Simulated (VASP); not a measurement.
SiP2:

```
Si P
1.0
     9.70717   -0.04826    0.06017
    -0.02413    4.74592    0.02014
     0.03397    0.02274    5.47356
Si P
4 8
Direct
  0.00008 0.98659 0.99771
  0.49420 0.02404 0.02059
  0.26488 0.52788 0.02572
  0.75444 0.49938 0.00812
  0.17639 0.14846 0.75331
  0.68755 0.16229 0.75794
  0.33292 0.85181 0.73947
  0.82323 0.82352 0.73959
  0.41174 0.37729 0.28711
  0.92407 0.30070 0.25463
  0.07483 0.65665 0.26190
  0.58104 0.66357 0.25535
```

The cell was built by a generator and needn't be a form met in nature.

```yaml
Program: VASP 6.6.1
Task: relaxation of cell and atoms
Functional: PBE
Potentials_or_basis: VASP PAW PBE potentials, release 64 (Si, P)
Cutoff: 520 eV
k_mesh: 2 × 4 × 3
Occupations: gaussian, width 0.05 eV
Spin: no spin polarisation
```

At the start: pressure 2.3 GPa; volume 21.01 Å³/atom.

Problem. How do energy, volume and symmetry change on relaxing?

Solution. Over 30 steps the energy falls by 100.0 meV/atom and the volume is 21.71 Å³/atom (+3.3 %); space group P-42_1m (No. 113, to 0.05 Å).

Step by step:
| step | energy change (eV) | largest force (eV/Å) | pressure (GPa) | volume (Å³) |
| --- | --- | --- | --- | --- |
| 1 | 0.0000 | 2.6097 | 2.31 | 252.14 |
| 2 | -0.7462 | 1.1027 | -2.93 | 263.19 |
| 3 | -0.8239 | 1.0339 | -2.05 | 260.37 |
| 4 | -1.0379 | 0.6027 | 0.48 | 252.65 |
| 5 | -1.0389 | 0.6082 | 0.30 | 253.13 |
| 6 | -1.1031 | 0.3311 | 0.46 | 253.42 |
| 7 | -1.1158 | 0.3551 | 0.60 | 253.62 |
| 8 | -1.1509 | 0.2691 | -0.32 | 256.94 |
| 9 | -1.1525 | 0.2779 | -0.54 | 257.78 |
| 10 | -1.1739 | 0.1547 | -0.02 | 256.73 |
| 11 | -1.1754 | 0.2032 | 0.15 | 256.40 |
| 12 | -1.1852 | 0.1295 | 0.18 | 256.77 |
| 13 | -1.1858 | 0.1450 | 0.19 | 256.88 |
| 14 | -1.1913 | 0.1237 | -0.13 | 258.37 |
| 15 | -1.1914 | 0.1212 | -0.14 | 258.29 |
| 16 | -1.1950 | 0.0946 | 0.06 | 258.19 |
| 17 | -1.1952 | 0.0983 | 0.12 | 258.16 |
| 18 | -1.1976 | 0.0580 | 0.02 | 258.87 |
| 19 | -1.1976 | 0.0598 | 0.02 | 258.97 |
| 20 | -1.1983 | 0.0572 | 0.00 | 259.31 |
| 21 | -1.1983 | 0.0483 | -0.02 | 259.23 |
| 22 | -1.1988 | 0.0434 | 0.07 | 259.35 |
| 23 | -1.1988 | 0.0427 | 0.06 | 259.35 |
| 24 | -1.1992 | 0.0390 | 0.00 | 259.83 |
| 25 | -1.1992 | 0.0422 | 0.01 | 259.93 |
| 26 | -1.1996 | 0.0383 | -0.05 | 260.31 |
| 27 | -1.1996 | 0.0392 | -0.06 | 260.32 |
| 28 | -1.1998 | 0.0357 | 0.02 | 260.33 |
| 29 | -1.1998 | 0.0363 | 0.03 | 260.33 |
| 30 | -1.2000 | 0.0211 | 0.01 | 260.49 |

Final structure:
```
CELL_PARAMETERS angstrom
9.73785 -0.00527 0.01143
-0.00166 4.87261 0.00039
0.00692 0.00047 5.48988
ATOMIC_POSITIONS crystal
Si 0.00227 0.00177 0.00773
Si 0.50209 0.00149 0.00975
Si 0.25227 0.50169 0.00940
Si 0.75198 0.50243 0.00746
P 0.17216 0.16367 0.75989
P 0.67103 0.16395 0.75999
P 0.33357 0.83949 0.76074
P 0.83320 0.84103 0.75920
P 0.42086 0.33989 0.25776
P 0.92063 0.33969 0.25531
P 0.08236 0.66381 0.25669
P 0.58296 0.66327 0.25751
```

The PBE cell relaxation behind this (12 atoms in its input) took 13 min of wall time on one MPI rank of Intel Xeon Platinum 8488C (Sapphire Rapids). Launch command: `mpirun -np 1 vasp_std > vasp.out`. The host was shared, so the time is rough.
